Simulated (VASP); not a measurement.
# CH₃Br₂: intrinsic reaction coordinate

CH₃Br₂, molecule in box, 6 atoms in the cell. PBE, intrinsic reaction coordinate; PAW potentials C, H, Br (PBE set).

Path: Br- + CH3Br exchange.

## Input

INCAR.step1:
```
PREC = Normal
ENCUT = 400
EDIFF = 1E-7
ISMEAR = 0
SIGMA = 0.01
ISYM = 0
LREAL = F
LASPH = T
NELM = 100
ALGO = Normal
LWAVE = F
LCHARG = F
NELECT = 22.0
IBRION = 2
NSW = 100
ISIF = 2
EDIFFG = -0.005
POTIM = 0.5
```

INCAR.step2:
```
PREC = Normal
ENCUT = 400
EDIFF = 1E-7
ISMEAR = 0
SIGMA = 0.01
ISYM = 0
LREAL = F
LASPH = T
NELM = 100
ALGO = Normal
LWAVE = F
LCHARG = F
NELECT = 22.0
IBRION = 5
NFREE = 2
POTIM = 0.015
NSW = 1
```

INCAR.step3:
```
PREC = Normal
ENCUT = 400
EDIFF = 1E-8
ISMEAR = 0
SIGMA = 0.01
ISYM = 0
LREAL = F
LASPH = T
NELM = 100
ALGO = Normal
LWAVE = F
LCHARG = F
NELECT = 22.0
IBRION = 44
NSW = 600
EDIFFG = -0.005
```

INCAR.step4:
```
PREC = Normal
ENCUT = 400
EDIFF = 1E-6
ISMEAR = 0
SIGMA = 0.01
ISYM = 0
LREAL = F
LASPH = T
NELM = 100
ALGO = Normal
LWAVE = F
LCHARG = F
NELECT = 22.0
IBRION = 40
IRC_DIRECTION = -1
IRC_STOP = 8
IRC_VNORM0 = 0.01
NSW = 900
ISIF = 2
```

INCAR.step5, as INCAR.step4 but for:
```
- IRC_DIRECTION = -1
+ IRC_DIRECTION = 1
```

KPOINTS:
```
k-points
0
Gamma
  1 1 1
```

POSCAR.step1:
```
H3CBr2
1.0
    8.0000000000      0.0000000000      0.0000000000
    0.0000000000      8.5000000000      0.0000000000
    0.0000000000      0.0000000000     13.0000000000
C H Br
1 3 2
Direct
    0.4662500000      0.5000000000      0.4729487179
    0.5956250000      0.5000000000      0.4983333333
    0.4015625000      0.6054513286      0.4983333333
    0.4015625000      0.3945486714      0.4983333333
    0.4662500000      0.5000000000      0.3167948718
    0.4662500000      0.5000000000      0.7152564103
```

POSCAR.step2:
```
H3CBr2
1.0
    8.0000000000      0.0000000000      0.0000000000
    0.0000000000      8.5000000000      0.0000000000
    0.0000000000      0.0000000000     13.0000000000
C H Br
1 3 2
Direct
    0.4662500000      0.5000000000      0.5000000000
    0.6012500000      0.5000000000      0.5000000000
    0.3987500000      0.6100361690      0.5000000000
    0.3987500000      0.3899638310      0.5000000000
    0.4662500000      0.5000000000      0.3092307692
    0.4662500000      0.5000000000      0.6907692308
```

POSCAR.step3:
```
H3CBr2
1.0
    8.0000000000      0.0000000000      0.0000000000
    0.0000000000      8.5000000000      0.0000000000
    0.0000000000      0.0000000000     13.0000000000
C H Br
1 3 2
Direct
    0.4662500000      0.5000000000      0.5000000000
    0.6012500000      0.5000000000      0.5000000000
    0.3987500000      0.6100361690      0.5000000000
    0.3987500000      0.3899638310      0.5000000000
    0.4662500000      0.5000000000      0.3092307692
    0.4662500000      0.5000000000      0.6907692308

   -0.0000194639      0.0000102442     -0.9863091553
   -0.0000212172     -0.0000035362     -0.0745712189
   -0.0000176810      0.0000070724     -0.0718200615
   -0.0000388981      0.0000176810     -0.0718165253
    0.0000452779     -0.0000043689      0.0752340715
   -0.0000409090     -0.0000007943      0.0752161986
```

POSCAR.step4:
```
H3CBr2                                  
   1.00000000000000     
     8.0000000000000000    0.0000000000000000    0.0000000000000000
     0.0000000000000000    8.5000000000000000    0.0000000000000000
     0.0000000000000000    0.0000000000000000   13.0000000000000000
  C               H               Br            
     1     3     2
Direct
     0.4662783840470755    0.4999999984878237    0.5000073989190369
     0.6012230153381709    0.4999999999406066    0.5000001987972557
     0.3987836507718178    0.6099590758249371    0.5000001906638430
     0.3987836514025044    0.3900409249315958    0.5000001965020282
     0.4662156491340305    0.5000000001511091    0.3095526701290525
     0.4662156497015739    0.5000000005586345    0.6904421044218514
 
  0.26680480E-02  0.16360803E-03 -0.88955506E+00
 -0.45382059E-02 -0.79991837E-05  0.30878526E-01
  0.88670330E-03 -0.17594048E-02  0.32009127E-01
  0.80484602E-03  0.16115344E-02  0.32010744E-01
  0.86868501E-03 -0.23969246E-05  0.32084354E+00
 -0.70358846E-03 -0.15161802E-05  0.32048767E+00
```

Commands (each step's output is kept before the next begins):
```
cat potpaw_PBE.64/C/POTCAR potpaw_PBE.64/H/POTCAR potpaw_PBE.64/Br/POTCAR > POTCAR
cp INCAR.step1 INCAR
cp POSCAR.step1 POSCAR
mpirun -np 4 vasp_gam > vasp.out
cp INCAR.step2 INCAR
cp POSCAR.step2 POSCAR
mpirun -np 4 vasp_gam > vasp.out
# the block under the positions in POSCAR is the starting axis: the most unstable mode of the Hessian, divided by the root of the mass
cp INCAR.step3 INCAR
cp POSCAR.step3 POSCAR
mpirun -np 4 vasp_gam > vasp.out
# POSCAR is the CONTCAR of the converged dimer run, with its unstable direction
cp INCAR.step4 INCAR
cp POSCAR.step4 POSCAR
mpirun -np 4 vasp_gam > vasp.out
# POSCAR is the CONTCAR of the converged dimer run, with its unstable direction
cp INCAR.step5 INCAR
mpirun -np 4 vasp_gam > vasp.out
```

## Result

- Barrier from the relaxed minimum (eV): 0.201

Energy along the reaction coordinate:

| Coordinate (Å) | Energy from the saddle (eV) |
|---|---|
| -0.420 | -0.167 |
| -0.356 | -0.159 |
| -0.309 | -0.143 |
| -0.261 | -0.119 |
| -0.217 | -0.093 |
| -0.179 | -0.069 |
| -0.138 | -0.044 |
| -0.095 | -0.022 |
| -0.067 | -0.011 |
| -0.015 | -0.001 |
| 0.015 | -0.001 |
| 0.067 | -0.011 |
| 0.095 | -0.022 |
| 0.138 | -0.044 |
| 0.182 | -0.071 |
| 0.218 | -0.093 |
| 0.259 | -0.118 |
| 0.309 | -0.143 |
| 0.357 | -0.159 |
| 0.420 | -0.167 |

The lower branch ends 0.034 eV above the relaxed minimum, so the path stops short of it.

Limits: the ion sits in a small box with a uniform background, so its energies hold an error that mostly cancels along the path.

VASP 6.6.1 took 505 s on 4 cores (AMD EPYC 9R45 (Zen 5)), a shared host.
